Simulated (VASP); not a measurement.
Computed with exact exchange on PBE orbitals, VASP's PBE PAW potentials (set 64) (plane waves; VASP).

VASP input:

INCAR:
```
SYSTEM = LiF
PREC = Normal
ENCUT = 500
EDIFF = 1E-8
NELM = 1
ALGO = Eigenval
LREAL = .FALSE.
LASPH = .TRUE.
ISMEAR = 0
SIGMA = 0.01
GGA = PE
LWAVE = .FALSE.
LCHARG = .FALSE.
AEXX = 1.0
ALDAC = 0.0
AGGAC = 0.0
LHFCALC = .TRUE.
PRECFOCK = Normal
ISYM = 3
```

KPOINTS:
```
Automatic mesh
0
Gamma
4 4 4
0 0 0
```

POSCAR:
```
LiF
1
    0.0000000000     2.0150000000     2.0150000000
    2.0150000000     0.0000000000     2.0150000000
    2.0150000000     2.0150000000     0.0000000000
Li F
1 1
Direct
  0.0000000000   0.0000000000   0.0000000000
  0.5000000000   0.5000000000   0.5000000000
```

POTCAR, in this order: Li_sv_GW F_GW_new (PBE.64 set). Program: vasp_std. Read from the step before: WAVECAR.

The resulting files:

### OSZICAR
```
       N       E                     dE             d eps       ncg     rms          rms(c)
EIG:   1    -0.197476937287E+02   -0.19748E+02    0.00000E+00     0   0.000E+00
   1 F= -.19747694E+02 E0= -.19747694E+02  d E =-.512336E-76
```

**OUTCAR**
```
------------------------ aborting loop because EDIFF is reached ----------------------------------------
  volume of cell :       16.36
      direct lattice vectors                 reciprocal lattice vectors
     0.000000000  2.015000000  2.015000000    -0.248138958  0.248138958  0.248138958
     2.015000000  0.000000000  2.015000000     0.248138958 -0.248138958  0.248138958
     2.015000000  2.015000000  0.000000000     0.248138958  0.248138958 -0.248138958
  FREE ENERGIE OF THE ION-ELECTRON SYSTEM (eV)
  ---------------------------------------------------
  free  energy   TOTEN  =       -19.7476937287 eV

  energy  without entropy=      -19.7476937287  energy(sigma->0) =      -19.74769373

  exchange ACFDT corr.  =         0.00000000  see jH, gK, PRB 81, 115126
```
(Selected blocks of OUTCAR.)

This step gives the exact-exchange total energy on fixed PBE orbitals; it contains no correlation energy.

The compound is LiF in the rock salt structure. The cell was not relaxed at this level. The k-mesh is coarse (spacing up to 0.68 per Å, 2π included), so the numbers may not be converged in it.
